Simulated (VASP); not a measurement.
# CaCuF4 (P4/mmm) in VASP: further runs, part 2 of 2

VASP 6.6.1.

## 3. Single point, PBE, collinear spin

This run uses another cell than the first one, of 14.74 Å³/atom.

The input, INCAR:

```
PREC = Accurate
ENCUT = 600
EDIFF = 1E-6
ISMEAR = 0
SIGMA = 0.1
LREAL = False
LASPH = True
NELM = 200
ALGO = Normal
ISIF = 2
LWAVE = False
LCHARG = True
ISPIN = 2
MAGMOM = 0 1 0 0 0 0
LORBIT = 11
LMAXMIX = 4
GGA = PE
LELF = True
LVHAR = True
NBANDS = 38
GGA_COMPAT = False
```

The input, KPOINTS:

```
regular mesh
0
Gamma
  4 4 4
```

The input, POSCAR:

```
CaCuF4
1.0
    3.7620000000      0.0000000000      0.0000000000
    0.0000000000      3.7620000000      0.0000000000
    0.0000000000      0.0000000000      6.2494897400
Ca Cu F
1 1 4
Direct
    0.5000000000      0.5000000000      0.5000000000
    0.0000000000      0.0000000000      0.0000000000
    0.0000000000      0.0000000000      0.6959751800
    0.5000000000      0.0000000000      0.0000000000
    0.0000000000      0.5000000000      0.0000000000
    0.0000000000      0.0000000000      0.3040248200
```

Potentials or basis: VASP PAW PBE potentials, release 64 (Ca_sv, Cu, F).

Launch:

```sh
> cat potpaw_PBE.64/Ca_sv/POTCAR potpaw_PBE.64/Cu/POTCAR potpaw_PBE.64/F/POTCAR > POTCAR
> mpirun -np 1 vasp_std > vasp.out
```

OUTCAR:

```text
PREC = Accurate
   ENCUT = 600
   EDIFF = 1E-6
   ISMEAR = 0
   LREAL = False
   LASPH = True
   NELM = 200
   ISIF = 2
   ISPIN = 2
   LORBIT = 11
   GGA = PE

 ion  position               nearest neighbor table
   1  0.500  0.500  0.500-
   2  0.000  0.000  0.000-   4 1.88   5 1.88   5 1.88   4 1.88   3 1.90   6 1.90
   3  0.000  0.000  0.696-   2 1.90
   4  0.500  0.000  0.000-   2 1.88   2 1.88
   5  0.000  0.500  0.000-   2 1.88   2 1.88
   6  0.000  0.000  0.304-   2 1.90

  LATTYP: Found a simple tetragonal cell.
 ALAT       =     3.7620000000
 C/A-ratio  =     1.6612147103

  Lattice vectors:

 A1 = (   3.7620000000,   0.0000000000,   0.0000000000)
 A2 = (   0.0000000000,   3.7620000000,   0.0000000000)
 A3 = (   0.0000000000,   0.0000000000,   6.2494897400)

Analysis of symmetry for initial positions (statically):
=====================================================================
 Subroutine PRICEL returns:
 Original cell was already a primitive cell.

 Routine SETGRP: Setting up the symmetry group for a
 simple tetragonal supercell.

 Subroutine GETGRP returns: Found 16 space group operations
 (whereof 16 operations were pure point group operations)
 out of a pool of 16 trial point group operations.

The static configuration has the point symmetry D_4h.

Analysis of symmetry for dynamics (positions and initial velocities):
=====================================================================
 Subroutine PRICEL returns:
 Original cell was already a primitive cell.

 Routine SETGRP: Setting up the symmetry group for a
 simple tetragonal supercell.

 Subroutine GETGRP returns: Found 16 space group operations
 (whereof 16 operations were pure point group operations)
 out of a pool of 16 trial point group operations.

The dynamic configuration has the point symmetry D_4h.

Analysis of structural, dynamic, and magnetic symmetry:
=====================================================================
 Subroutine PRICEL returns:
 Original cell was already a primitive cell.

 Routine SETGRP: Setting up the symmetry group for a
 simple tetragonal supercell.

 Subroutine GETGRP returns: Found 16 space group operations
 (whereof 16 operations were pure point group operations)
 out of a pool of 16 trial point group operations.

The overall configuration has the point symmetry D_4h.

 Subroutine INISYM returns: Found 16 space group operations
 (whereof 16 operations are pure point group operations),
 and found     1 'primitive' translations

----------------------------------------------------------------------------------------

                                     Primitive cell

  volume of cell :      88.4468

  direct lattice vectors                    reciprocal lattice vectors
     3.762000000  0.000000000  0.000000000     0.265816055  0.000000000  0.000000000
     0.000000000  3.762000000  0.000000000     0.000000000  0.265816055  0.000000000
     0.000000000  0.000000000  6.249489740     0.000000000  0.000000000  0.160013064

  length of vectors
     3.762000000  3.762000000  6.249489740     0.265816055  0.265816055  0.160013064

  position of ions in fractional coordinates (direct lattice)
     0.500000000  0.500000000  0.500000000
[... 83 lines left out ...]
   IBRION =     -1    ionic relax: 0-MD 1-quasi-New 2-CG
   NFREE  =      0    steps in history (QN), initial steepest desc. (CG)
   ISIF   =      2    stress and relaxation
   ISYM   =      2    0-nonsym 1-usesym 2-fastsym
   POTIM  = 0.5000    time-step for ionic-motion
   TEBEG  =    0.0;   TEEND  =   0.0 temperature during run
   PSTRESS=    0.0 pullay stress
   NELECT =      49.0000    total number of electrons
   NUPDOWN=      -1.0000    fix difference up-down
   EMIN   =  10.00;   EMAX   =-10.00  energy-range for DOS
   EFERMI =   0.00;   METHOD = LEGACY
   ISMEAR =     0;   SIGMA  =   0.10  broadening in eV -4-tet -1-fermi 0-gaus
   EFERMI_NEDOS =   21; number of points for ismear=-14 and -15
   IALGO  =     38    algorithm
   IMIX   =      4    mixing-type and parameters
     AMIX     =   0.40;   BMIX     =  1.00
     AMIX_MAG =   1.60;   BMIX_MAG =  1.00
  volume/ion in A,a.u.               =      14.74        99.48
  Fermi-wavevector in a.u.,A,eV,Ry     =   1.344558  2.540846 24.597098  1.807836
  Thomas-Fermi vector in A             =   2.472542
   LORBIT       =     11    0 simple, 1 ext, 2 COOP (PROOUT), +10 PAW based schemes
   GGA     = PE    functional components
   LHFCALC =     F    Hartree Fock is set to
   AEXX    =    0.0000 exact exchange contribution
   IVDW    =     0    specifies the selected vdW correction
   LEPSILON=     F    determine dielectric tensor
   LRPA    =     F    only Hartree local field effects (RPA)
 spin polarized calculation
 Gauss-broadening in eV      SIGMA  =   0.10
  energy-cutoff  :      600.00
  volume of cell :       88.45
 maximum number of plane-waves:      2985
   NGX = 15   NGY = 15   NGZ = 25

 number of electron      49.0000036 magnetization       0.8938447

 Free energy of the ion-electron system (eV)
  ---------------------------------------------------
  ext. energy  EPLUGINS =         0.00000000
  ---------------------------------------------------
  free energy    TOTEN  =       -25.35427145 eV

  energy without entropy =      -25.34034431  energy(sigma->0) =      -25.34730788

 E-fermi :   3.1026     XC(G=0):  -9.1043

 val. band max:        3.0957275303   @ k =   0.0000   0.0000   0.0000
 cond. band min:       3.1714710088   @ k =   0.2500   0.2500   0.0000
 fundamental gap:      0.0757434785
 Fermi energy:         3.1026454999

 spin component 1

 k-point     1 :       0.0000    0.0000    0.0000
  band No.  band energies     occupation
      1     -41.0785      1.00000
      2     -22.0067      1.00000
      3     -21.9499      1.00000
      4     -21.9499      1.00000
      5     -21.4334      1.00000
      6     -20.8628      1.00000
[... 691 lines left out ...]
     35      12.9540      0.00000
     36      12.9540      0.00000
 Fermi energy:         3.1026454999

 spin component 2

 k-point     1 :       0.0000    0.0000    0.0000
  band No.  band energies     occupation
      1     -41.0901      1.00000
      2     -22.0151      1.00000
      3     -21.9628      1.00000
      4     -21.9628      1.00000
      5     -21.3492      1.00000
      6     -20.7929      1.00000
[... 691 lines left out ...]
     35      12.9829      0.00000
     36      12.9829      0.00000
 [bands above 36 left out]

------------------------ aborting loop because EDIFF is reached ----------------------------------------

  FORCE on cell =-STRESS in cart. coord.  units (eV):
  Direction    XX          YY          ZZ          XY          YZ          ZX
  --------------------------------------------------------------------------------------
  -------------------------------------------------------------------------------------
  Total        1.5825379      1.5825379      4.7033400      0.0000000      0.0000000      0.0000000
  in kB       28.6670204     28.6670204     85.1990632      0.0000000      0.0000000      0.0000000
  external PRESSURE =      47.5110347 kB  Pullay stress =       0.0000000 kB

 VOLUME and BASIS-vectors are now :
 -----------------------------------------------------------------------------
  energy-cutoff  :      600.00
  volume of cell :       88.45
      direct lattice vectors                 reciprocal lattice vectors
     3.762000000  0.000000000  0.000000000     0.265816055  0.000000000  0.000000000
     0.000000000  3.762000000  0.000000000     0.000000000  0.265816055  0.000000000
     0.000000000  0.000000000  6.249489740     0.000000000  0.000000000  0.160013064

 POSITION                                       TOTAL-FORCE (eV/Angst)
 -----------------------------------------------------------------------------------
      1.88100      1.88100      3.12474         0.000000      0.000000      0.000000
      0.00000      0.00000      0.00000         0.000000      0.000000      0.000000
      0.00000      0.00000      4.34949         0.000000     -0.000000     -2.602693
      1.88100      0.00000      0.00000         0.000000      0.000000      0.000000
      0.00000      1.88100      0.00000         0.000000      0.000000      0.000000
      0.00000      0.00000      1.90000         0.000000      0.000000      2.602693
 -----------------------------------------------------------------------------------
    total drift:                                0.000000     -0.000000      0.000000

  FREE ENERGIE OF THE ION-ELECTRON SYSTEM (eV)
  ---------------------------------------------------
  free  energy   TOTEN  =       -25.3542714466 eV

  energy  without entropy=      -25.3403443139  energy(sigma->0) =      -25.34730788

 total charge

# of ion       s       p       d       tot
------------------------------------------
    1        2.003   5.820   0.097   7.920
    2        0.340   0.467   9.129   9.936
    3        1.736   4.328   0.000   6.064
    4        1.735   4.370   0.000   6.105
    5        1.735   4.370   0.000   6.105
    6        1.736   4.328   0.000   6.064
--------------------------------------------------
tot          9.286  23.683   9.226  42.195

 magnetization (x)

# of ion       s       p       d       tot
------------------------------------------
    1       -0.002  -0.000  -0.009  -0.012
    2        0.002   0.006   0.675   0.684
    3        0.001   0.037   0.000   0.037
    4        0.003   0.074   0.000   0.077
    5        0.003   0.074   0.000   0.077
    6        0.001   0.037   0.000   0.037
--------------------------------------------------
tot          0.008   0.228   0.666   0.901
```

Wall time 2.5 min (1 thread of Oxide Virtual Turin-like, shared host); peak memory 0.27 GiB.

What came out:

```yaml
Free_energy: -25.3543 eV
Pressure: 4.8 GPa
Largest_force: 2.603 eV/Å
Net_moment: 0.89 μB per cell
Site_moments: Ca -0.01; Cu +0.68; F +0.04, +0.08 (each value once) μB
Valence_electrons_inside_the_program's_atomic_spheres: Ca 7.92; Cu 9.94; F 6.06, 6.11 (each value once)
```

Forces on the atoms (eV/Å):
```
Ca   0.000  0.000  0.000
Cu   0.000  0.000  0.000
F    0.000  0.000 -2.603
F    0.000  0.000  0.000
F    0.000  0.000  0.000
F    0.000  0.000  2.603
```

Levels at points of the mesh, in eV from the Fermi level:
Spin up:
```csv
k point,band 21,band 22,band 23,band 24,band 25,band 26,band 27,band 28,band 29,band 30
"(0.00, 0.00, 0.00)",-2.88,-2.74,-2.43,-2.43,-1.92,-0.01,0.13,1.41,2.13,2.14
"(0.50, 0.00, 0.00)",-2.42,-2.22,-1.87,-1.82,-0.62,0.76,1.30,1.81,1.95,2.06
"(0.50, 0.50, 0.00)",-1.83,-1.83,-1.70,-1.00,0.31,1.60,1.81,1.81,1.90,2.62
"(0.00, 0.00, 0.50)",-2.88,-2.74,-2.48,-2.48,-1.49,0.18,0.46,1.78,2.13,2.16
"(0.50, 0.00, 0.50)",-2.50,-2.13,-1.87,-1.87,-0.28,0.79,1.16,1.90,1.97,2.07
"(0.50, 0.50, 0.50)",-1.84,-1.84,-1.69,-0.44,0.31,1.45,1.75,1.75,1.76,2.62
```
Spin down:
| k point | band 22 | band 23 | band 24 | band 25 | band 26 | band 27 |
| --- | --- | --- | --- | --- | --- | --- |
| (0.00, 0.00, 0.00) | -2.04 | -2.04 | -1.38 | -0.95 | 0.07 | 0.08 |
| (0.50, 0.00, 0.00) | -1.53 | -1.44 | -1.00 | 0.41 | 0.72 | 1.29 |
| (0.50, 0.50, 0.00) | -1.46 | -1.32 | -0.07 | 1.42 | 1.68 | 1.80 |
| (0.00, 0.00, 0.50) | -2.08 | -2.08 | -1.38 | -0.47 | 0.13 | 0.43 |
| (0.50, 0.00, 0.50) | -1.53 | -1.50 | -0.92 | 0.67 | 0.75 | 1.21 |
| (0.50, 0.50, 0.50) | -1.46 | -1.32 | 0.52 | 1.42 | 1.44 | 1.75 |

Caveat: the k points lie up to 0.42 Å⁻¹ apart; a cell with one magnetic atom can't hold antiferromagnetic order, which such compounds often take; forces of over 1 eV/Å act on the atoms, so gaps and moduli don't describe the material at rest.
